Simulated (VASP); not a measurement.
VASP runs on ScRu (space group Pm-3m) share one base input (LDA (Ceperley-Alder, Perdew-Zunger), plane waves, VASP's LDA PAW potentials (set 64)) and change the settings named in each case.

**INCAR**
```
SYSTEM = ScRu
PREC = Accurate
ENCUT = 300
EDIFF = 1E-6
NELM = 100
ALGO = Normal
LREAL = .FALSE.
LASPH = .TRUE.
ISMEAR = -1
SIGMA = 0.1
LMAXMIX = 4
LWAVE = .FALSE.
LCHARG = .FALSE.
ISIF = 2
```

**KPOINTS**
```
K-points
0
G
  14 14 14
```

**POSCAR**
```
ScRu
1
    3.1985300000     0.0000000000     0.0000000000
    0.0000000000     3.1985300000     0.0000000000
    0.0000000000     0.0000000000     3.1985300000
Sc Ru
1 1
Direct
  0.5000000000   0.5000000000   0.5000000000
  0.0000000000   0.0000000000   0.0000000000
```

POTCAR, in this order: Sc_sv Ru_pv (LDA.64 set). Program: vasp_std.

```csv
change,E(σ→0) (eV/atom),pressure (GPa),−TS (eV)
base run,-9.2184,-8.85,-0.0608
"GGA = PS, POTCAR Sc_sv Ru_pv (PBE.64 set)",-8.8725,[?],[?]
"GGA_COMPAT = .FALSE., LNONCOLLINEAR = .TRUE., LSORBIT = .TRUE., MAGMOM = 0.0 0.0 0.0 0.0 0.0 0.0, program vasp_ncl",-9.2907,[?],[?]
KPOINTS 4×4×4 Γ-centred mesh,-9.2416,-9.37,-0.0606
```

Problem. What belongs in the gaps?

Solution. 
- GGA_COMPAT = .FALSE., LNONCOLLINEAR = .TRUE., LSORBIT = .TRUE., MAGMOM = 0.0 0.0 0.0 0.0 0.0 0.0, program vasp_ncl, pressure (GPa): -8.78
- GGA_COMPAT = .FALSE., LNONCOLLINEAR = .TRUE., LSORBIT = .TRUE., MAGMOM = 0.0 0.0 0.0 0.0 0.0 0.0, program vasp_ncl, −TS (eV): -0.0613
- GGA = PS, POTCAR Sc_sv Ru_pv (PBE.64 set), pressure (GPa): -4.50
- GGA = PS, POTCAR Sc_sv Ru_pv (PBE.64 set), −TS (eV): -0.0614

Energies of different potentials or functionals have different zeros.  At 300 eV the pressure can carry a Pulay error.

Left out are runs that ran out of time, are held back, or changed the cell or the kind of run, fixed moments of cells without a moment, rows past the twelfth, gaps on odd meshes, pressures of charged cells and columns that move by less than the noise.

The structure comes from a computed database's ScRu entry; how it stands against other phases isn't given here. The cell was not relaxed at this level.
